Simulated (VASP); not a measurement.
These are optB88-vdW, VASP's PBE PAW potentials (set 64) (plane waves; VASP 6.6.1) values and carry that method's errors.

A VASP calculation is set up with these files.

**KPOINTS**
```
Automatic mesh
0
Gamma
12 12 1
0 0 0
```

### INCAR
```
! general
SYSTEM   = PtTe2 monolayer
PREC     = Normal
ENCUT    = 400
LREAL    = .FALSE.
LASPH    = .TRUE.

! electronic loop
EDIFF    = 1E-6
NELM     = 100
NELMIN   = 4
ALGO     = Normal
LMAXMIX  = 6

! smearing
ISMEAR   = 1
SIGMA    = 0.1

! functional
GGA      = BO
LUSE_VDW = .TRUE.
AGGAC    = 0.0
PARAM1   = 0.1833333333
PARAM2   = 0.22

! output
LWAVE    = .FALSE.
LCHARG   = .FALSE.
LORBIT   = 11
LVHAR    = .TRUE.
```

### POSCAR
```
PtTe2 monolayer
1
    4.0036547765    -0.0000000000    -0.0000000000
   -2.0018273882     3.4672664082    -0.0000000000
   -0.0000000000    -0.0000000000    20.0399273185
Te Pt
2 1
Direct
  0.6666670000   0.3333330000   0.4289783330
  0.3333330000   0.6666670000   0.5710216670
  0.0000000000   1.0000000000   0.5000000000
```

POTCAR, in this order: Te Pt (PBE.64 set). Program: vasp_std. Read from the step before: WAVECAR.

Output of the run:

### OUTCAR
```
 ion  position               nearest neighbor table
   1  0.667  0.333  0.429-   3 2.71   3 2.71   3 2.71   2 3.67   2 3.67   2 3.67
   2  0.333  0.667  0.571-   3 2.71   3 2.71   3 2.71   1 3.67   1 3.67   1 3.67
   3  0.000  0.000  0.500-   1 2.71   2 2.71   2 2.71   1 2.71   1 2.71   2 2.71
  LATTYP: Found a hexagonal cell.
 ALAT       =     4.0036547765
 C/A-ratio  =     5.0054084174
 Subroutine PRICEL returns:
 Original cell was already a primitive cell.
 Subroutine GETGRP returns: Found 12 space group operations
The static configuration has the point symmetry D_3d.
The dynamic configuration has the point symmetry D_3d.
 Subroutine INISYM returns: Found 12 space group operations
 Subroutine IBZKPT returns following result:
 Found     19 irreducible k-points:

 Following reciprocal coordinates:
            Coordinates               Weight
  0.000000  0.000000  0.000000      1.000000
  0.083333 -0.000000  0.000000      6.000000
  0.166667 -0.000000  0.000000      6.000000
  0.250000 -0.000000  0.000000      6.000000
  0.333333 -0.000000  0.000000      6.000000
  0.416667 -0.000000  0.000000      6.000000
  0.500000 -0.000000  0.000000      3.000000
...
```

File OSZICAR:
```
       N       E                     dE             d eps       ncg     rms          rms(c)
DAV:   1    -0.662990901328E+01   -0.66299E+01   -0.72586E-03   696   0.150E+00    0.872E-03
DAV:   2    -0.662986347404E+01    0.45539E-04   -0.47729E-05   570   0.322E-02    0.412E-03
DAV:   3    -0.662987735174E+01   -0.13878E-04   -0.83954E-06   450   0.185E-02    0.223E-03
DAV:   4    -0.662990790257E+01   -0.30551E-04   -0.10890E-05   458   0.196E-02    0.346E-04
DAV:   5    -0.662991300417E+01   -0.51016E-05   -0.76660E-06   481   0.192E-02    0.183E-04
DAV:   6    -0.662991275573E+01    0.24844E-06   -0.47133E-06   450   0.155E-02
   1 F= -.66299128E+01 E0= -.66300468E+01  d E =0.402233E-03
```

File OUTCAR:
```
------------------------ aborting loop because EDIFF is reached ----------------------------------------
  FORCE on cell =-STRESS in cart. coord.  units (eV):
  Direction    XX          YY          ZZ          XY          YZ          ZX
  --------------------------------------------------------------------------------------
  Total       -0.0329090     -0.0329090     -0.0153061     -0.0000000      0.0000000      0.0000000
  in kB       -0.1895333     -0.1895333     -0.0881525     -0.0000000      0.0000000      0.0000000
  external PRESSURE =      -0.1557397 kB  Pullay stress =       0.0000000 kB
  volume of cell :      278.19
      direct lattice vectors                 reciprocal lattice vectors
     4.003654777  0.000000000  0.000000000     0.249771785  0.144205821  0.000000000
    -2.001827388  3.467266408  0.000000000     0.000000000  0.288411643  0.000000000
     0.000000000  0.000000000 20.039927318     0.000000000  0.000000000  0.049900381
  FREE ENERGIE OF THE ION-ELECTRON SYSTEM (eV)
  ---------------------------------------------------
  free  energy   TOTEN  =        -6.6299127557 eV

  energy  without entropy=       -6.6303149891  energy(sigma->0) =       -6.63004683

 total charge

# of ion       s       p       d       tot
------------------------------------------
    1        1.392   1.897   0.049   3.338
    2        1.392   1.897   0.049   3.338
    3        0.660   0.620   8.048   9.328
--------------------------------------------------
tot          3.444   4.415   8.145  16.004
```
(Selected blocks of OUTCAR.)

The cell is a sheet with vacuum, built from PtTe2 (1T layered).
